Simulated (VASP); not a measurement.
A convergence study with VASP on YN (rock salt): a few settings are varied, all else stays as given below, so the limit is that of these other settings. The cell's lengths are 1 % over those of the tabulated start and one atom is moved, so it is off equilibrium.

```xyz
2
Lattice="0.0000 2.4644 2.4644 2.4644 0.0000 2.4644 2.4644 2.4644 0.0000" Properties=species:S:1:pos:R:3 pbc="T T T"
Y      0.0000     0.0000     0.0000
N      2.5250     2.4644     2.4644
```

These are PBE GGA, VASP's PBE PAW potentials (set 64) (plane waves; VASP) values and carry that method's errors. The last row used: 700 eV cut-off, 8×8×8 Γ-centred mesh, Gaussian smearing of 0.050 eV, potentials Y_sv N.

```tsv
setting	E (eV/atom)	pressure (GPa)	largest force (eV/Å)	electronic steps
ALGO = Normal, EDIFF = 1E-2	-9.1135	-1.15	0.077	10
ALGO = Normal, EDIFF = 1E-3	-9.1135	-1.15	0.077	10
ALGO = Normal, EDIFF = 1E-4	-9.1136	-2.30	0.077	12
ALGO = Normal, EDIFF = 1E-5	-9.1136	-2.30	0.077	13
ALGO = Normal, EDIFF = 1E-6	-9.1136	-2.29	0.078	14
ALGO = Normal, EDIFF = 1E-8	-9.1136	-2.28	0.077	17
ALGO = Normal, EDIFF = 1E-9	-9.1136	-2.28	0.077	19
ALGO = Fast, EDIFF = 1E-2	-9.1130	-0.69	0.081	10
ALGO = Fast, EDIFF = 1E-3	-9.1135	-2.38	0.079	12
ALGO = Fast, EDIFF = 1E-4	-9.1136	-2.29	0.077	14
ALGO = Fast, EDIFF = 1E-5	-9.1136	-2.29	0.077	16
ALGO = Fast, EDIFF = 1E-6	-9.1136	-2.29	0.077	19
ALGO = Fast, EDIFF = 1E-7	-9.1136	-2.28	0.077	22
ALGO = Fast, EDIFF = 1E-8	-9.0646	-2.25	0.093	48
ALGO = Fast, EDIFF = 1E-9	-9.1136	-2.28	0.077	30
ALGO = All, EDIFF = 1E-2	-9.1109	-2.37	0.093	11
ALGO = All, EDIFF = 1E-3	-9.1134	-2.15	0.073	14
ALGO = All, EDIFF = 1E-4	-9.1136	-2.35	0.077	17
ALGO = All, EDIFF = 1E-5	-9.1136	-2.29	0.078	19
ALGO = All, EDIFF = 1E-6	-9.1136	-2.28	0.077	24
ALGO = All, EDIFF = 1E-7	-9.1136	-2.28	0.077	27
ALGO = All, EDIFF = 1E-8	-9.1136	-2.28	0.077	35
ALGO = All, EDIFF = 1E-9	-9.1136	-2.28	0.077	39
```

The run with ALGO = Fast and EDIFF = 1E-8 ended on a wrong, higher electronic solution (-9.0646 against -9.1136 eV/atom), so its energy, pressure and force don't show the effect of the threshold.

Left out are rungs that failed or repeat a setting and relaxations that didn't move; long series are thinned to 24 rows.

The compound is YN in the rock salt structure. The cell was not relaxed at this level, it is distorted from the ideal structure.
